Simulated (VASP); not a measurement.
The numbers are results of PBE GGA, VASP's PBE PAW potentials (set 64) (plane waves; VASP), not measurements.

A VASP calculation is set up with these files.

INCAR:
```
SYSTEM  =  Tb
PREC  =  Accurate; ENCUT  =  400; LREAL  =  .False.
LASPH  =  .True.
EDIFF  =  1E-6; NELM  =  100; ALGO  =  Normal
LMAXMIX  =  6
ISMEAR  =  1; SIGMA  =  0.1
GGA  =  PE
ISIF  =  2
LWAVE  =  .False.; LCHARG  =  .False.
```

File KPOINTS:
```
K-points
0
M
 6 6 3
```

**POSCAR**
```
Tb
1
    1.7846020000    -3.1286030000     0.0000000000
    1.7846020000     3.1286030000     0.0000000000
    0.0000000000     0.0000000000     5.6184250000
Tb
2
Direct
  0.3333330000   0.6666670000   0.2500000000
  0.6742510000   0.3409170000   0.7500000000
```

POTCAR, in this order: Tb_3 (PBE.64 set). Program: vasp_std.

The resulting files:

### OSZICAR
```
       N       E                     dE             d eps       ncg     rms          rms(c)
DAV:   1     0.360954172762E+02    0.36095E+02   -0.77764E+03   944   0.101E+03
DAV:   2    -0.730529773258E+01   -0.43401E+02   -0.42214E+02  1021   0.227E+02
DAV:   3    -0.907363473252E+01   -0.17683E+01   -0.16258E+01  1270   0.277E+01
DAV:   4    -0.910960548566E+01   -0.35971E-01   -0.35886E-01  1041   0.404E+00
DAV:   5    -0.911060590823E+01   -0.10004E-02   -0.10001E-02  1324   0.544E-01    0.226E+01
DAV:   6    -0.911536619388E+01   -0.47603E-02   -0.19750E-02  1062   0.120E+00    0.135E+01
DAV:   7    -0.912540697513E+01   -0.10041E-01   -0.36622E-02  1096   0.165E+00    0.231E-01
DAV:   8    -0.912509290873E+01    0.31407E-03   -0.20834E-03  1046   0.370E-01    0.583E-02
DAV:   9    -0.912509986353E+01   -0.69548E-05   -0.18418E-04  1176   0.107E-01    0.304E-02
DAV:  10    -0.912509375089E+01    0.61126E-05   -0.26673E-05  1046   0.385E-02    0.343E-02
DAV:  11    -0.912509472261E+01   -0.97173E-06   -0.29707E-06  1046   0.132E-02
   1 F= -.91250947E+01 E0= -.91262285E+01  d E =0.340134E-02
```

**OUTCAR**
```
------------------------ aborting loop because EDIFF is reached ----------------------------------------
  FORCE on cell =-STRESS in cart. coord.  units (eV):
  Direction    XX          YY          ZZ          XY          YZ          ZX
  --------------------------------------------------------------------------------------
  Total        0.2823959      0.1816917      0.1833096     -0.0003975      0.0000000      0.0000000
  in kB        7.2116160      4.6399064      4.6812240     -0.0101501      0.0000000      0.0000000
  external PRESSURE =       5.5109155 kB  Pullay stress =       0.0000000 kB
  volume of cell :       62.74
      direct lattice vectors                 reciprocal lattice vectors
     1.784602000 -3.128603000  0.000000000     0.280174515 -0.159815739  0.000000000
     1.784602000  3.128603000  0.000000000     0.280174515  0.159815739  0.000000000
     0.000000000  0.000000000  5.618425000     0.000000000  0.000000000  0.177985823
 POSITION                                       TOTAL-FORCE (eV/Angst)
 -----------------------------------------------------------------------------------
      1.78460      1.04287      1.40461         0.016134     -0.025569      0.000000
      1.81167     -1.04287      4.21382        -0.016134      0.025569      0.000000
 -----------------------------------------------------------------------------------
    total drift:                                0.000003      0.000000      0.000000
  FREE ENERGIE OF THE ION-ELECTRON SYSTEM (eV)
  ---------------------------------------------------
  free  energy   TOTEN  =        -9.1250947226 eV

  energy  without entropy=       -9.1284960658  energy(sigma->0) =       -9.12622850
```
(Selected blocks of OUTCAR.)

The 4f electrons are frozen in the core of the lanthanide potential, so the 4f levels and their magnetism are missing. The run is not spin-polarised either.

The crystal is Tb in a distorted hcp structure. The cell was not relaxed at this level: its lattice is strained away from hexagonal (the angle between the in-plane vectors is 120.6°), and the atoms are displaced from their ideal sites. Forces and unequal in-plane stresses are therefore expected. The k-mesh is coarse (spacing up to 0.37 per Å, 2π included), so the numbers may not be converged in it. The run is one of a series of settings (KPOINTS 6×6×3 Monkhorst-Pack mesh against the base run), some of them coarse on purpose.
